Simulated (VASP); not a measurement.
Computed with PW91 GGA, VASP's PBE PAW potentials (set 64) (plane waves; VASP 6.6.1).

The input files of a VASP run:

File KPOINTS:
```
k-points along high-symmetry lines
15
Line-mode
Reciprocal
  0.000000   0.000000   0.000000 ! GAMMA
  0.500000   0.000000   0.500000 ! X

  0.500000   0.000000   0.500000 ! X
  0.625000   0.250000   0.625000 ! U

  0.375000   0.375000   0.750000 ! K
  0.000000   0.000000   0.000000 ! GAMMA

  0.000000   0.000000   0.000000 ! GAMMA
  0.500000   0.500000   0.500000 ! L

  0.500000   0.500000   0.500000 ! L
  0.500000   0.250000   0.750000 ! W

  0.500000   0.250000   0.750000 ! W
  0.500000   0.000000   0.500000 ! X
```

**POSCAR**
```
Mg2Ge
1
    0.0000000000     3.2041157742     3.2041157742
    3.2041157742     0.0000000000     3.2041157742
    3.2041157742     3.2041157742     0.0000000000
Mg Ge
2 1
Direct
  0.2500000000   0.2500000000   0.2500000000
  0.7500000000   0.7500000000   0.7500000000
  1.0000000000   0.0000000000   1.0000000000
```

### INCAR
```
# general
SYSTEM  = Mg2Ge
PREC    = Accurate
ENCUT   = 520   # plane-wave cut-off (eV)
LREAL   = .FALSE.   # projection in real space or not
LASPH   = .TRUE.   # aspherical one-centre terms
ICHARG  = 11

# electronic loop
EDIFF   = 1E-7
NELM    = 100   # most electronic steps
ALGO    = Normal   # blocked Davidson
LMAXMIX = 4

# smearing
ISMEAR  = 0
SIGMA   = 0.05   # width (eV)

# functional
GGA     = 91

# output
LWAVE   = .FALSE.
LCHARG  = .FALSE.
LORBIT  = 11   # lm-projected
```

POTCAR, in this order: Mg Ge_d (PBE.64 set). Program: vasp_std. Read from the step before: CHGCAR.

The run wrote:

File OUTCAR:
```
 ion  position               nearest neighbor table
   1  0.250  0.250  0.250-   3 2.77   3 2.77   3 2.77   3 2.77   2 3.20   2 3.20   2 3.20   2 3.20
                             2 3.20   2 3.20
   2  0.750  0.750  0.750-   3 2.77   3 2.77   3 2.77   3 2.77   1 3.20   1 3.20   1 3.20   1 3.20
                             1 3.20   1 3.20
   3  0.000  0.000  0.000-   2 2.77   2 2.77   2 2.77   1 2.77   2 2.77   1 2.77   1 2.77   1 2.77
  LATTYP: Found a face centered cubic cell.
 ALAT       =     6.4082315484
 Subroutine PRICEL returns:
 Original cell was already a primitive cell.
 Subroutine GETGRP returns: Found 48 space group operations
The static configuration has the point symmetry O_h .
The dynamic configuration has the point symmetry O_h .
 Subroutine INISYM returns: Found 48 space group operations
   k-points           NKPTS =     90   k-points in BZ     NKDIM =     90   number of bands    NBANDS=     13
   number of dos      NEDOS =    301   number of ions     NIONS =      3
   total plane-waves  NPLWV =  46656
   dimension x,y,z NGX =    36 NGY =   36 NGZ =   36
   dimension x,y,z NGXF=    72 NGYF=   72 NGZF=   72
   ions per type =               2   1
   PREC   = accura    normal or accurate (medium, high low for compatibility)
   ISTART =      0    job   : 0-new  1-cont  2-samecut
   ICHARG =     11    charge: 1-file 2-atom 10-const
   ISPIN  =      1    spin polarized calculation?
   LNONCOLLINEAR =      F non collinear calculations
...
```

File OSZICAR:
```
       N       E                     dE             d eps       ncg     rms          rms(c)
DAV:   1     0.776051054341E+02    0.77605E+02   -0.91129E+03  2400   0.226E+03
DAV:   2     0.229396746574E+01   -0.75311E+02   -0.72946E+02  2365   0.410E+02
DAV:   3    -0.690673038527E+01   -0.92007E+01   -0.89269E+01  2965   0.959E+01
DAV:   4    -0.717072697443E+01   -0.26400E+00   -0.26351E+00  2710   0.171E+01
DAV:   5    -0.717680843612E+01   -0.60815E-02   -0.60808E-02  3127   0.273E+00
DAV:   6    -0.717700267759E+01   -0.19424E-03   -0.19424E-03  2749   0.406E-01
DAV:   7    -0.717701374284E+01   -0.11065E-04   -0.11065E-04  3411   0.906E-02
DAV:   8    -0.717701403710E+01   -0.29426E-06   -0.29429E-06  2673   0.112E-02
DAV:   9    -0.717701405183E+01   -0.14731E-07   -0.14935E-07  2165   0.246E-03
   1 F= -.71770141E+01 E0= -.71769533E+01  d E =-.121433E-03
```

OUTCAR:
```
 val. band max:        3.4246126413   @ k =   0.0000   0.0000   0.0000

 cond. band min:       3.6105807313   @ k =   0.5000   0.0000   0.5000



 k-point     1 :       0.0000    0.0000    0.0000
  band No.  band energies     occupation
      1     -20.2657      2.00000
      2     -20.2657      2.00000
      3     -20.2657      2.00000
      4     -20.2479      2.00000
      5     -20.2479      2.00000
      6      -6.2615      2.00000
      7       3.4246      1.99514
      8       3.4246      1.99514
      9       3.4246      1.99514
     10       4.4186      0.00000
     11       6.2408      0.00000
     12       6.2408      0.00000
     13       6.2408      0.00000

 k-point     2 :       0.0357    0.0000    0.0357
  band No.  band energies     occupation
      1     -20.2657      2.00000
      2     -20.2657      2.00000
      3     -20.2657      2.00000
      4     -20.2479      2.00000
      5     -20.2479      2.00000
      6      -6.2474      2.00000
      7       3.2165      2.00000
      8       3.3719      1.99998
      9       3.3719      1.99998
     10       4.6380      0.00000
     11       6.1804      0.00000
     12       6.3160      0.00000
     13       6.3160      0.00000

 k-point     3 :       0.0714    0.0000    0.0714
  band No.  band energies     occupation
      1     -20.2657      2.00000
      2     -20.2656      2.00000
      3     -20.2656      2.00000
      4     -20.2479      2.00000
      5     -20.2478      2.00000
      6      -6.2055      2.00000
      7       2.8166      2.00000
      8       3.2295      2.00000
      9       3.2295      2.00000
     10       5.0657      0.00000
     11       6.0175      0.00000
     12       6.5249      0.00000
     13       6.5249      0.00000

 k-point     4 :       0.1071    0.0000    0.1071
  band No.  band energies     occupation
      1     -20.2658      2.00000
      2     -20.2654      2.00000
      3     -20.2654      2.00000
      4     -20.2480      2.00000
...
```

The density is held fixed in this step, so its total energy and stress have no physical meaning.

The compound is Mg2Ge in the antifluorite structure. It was relaxed first.
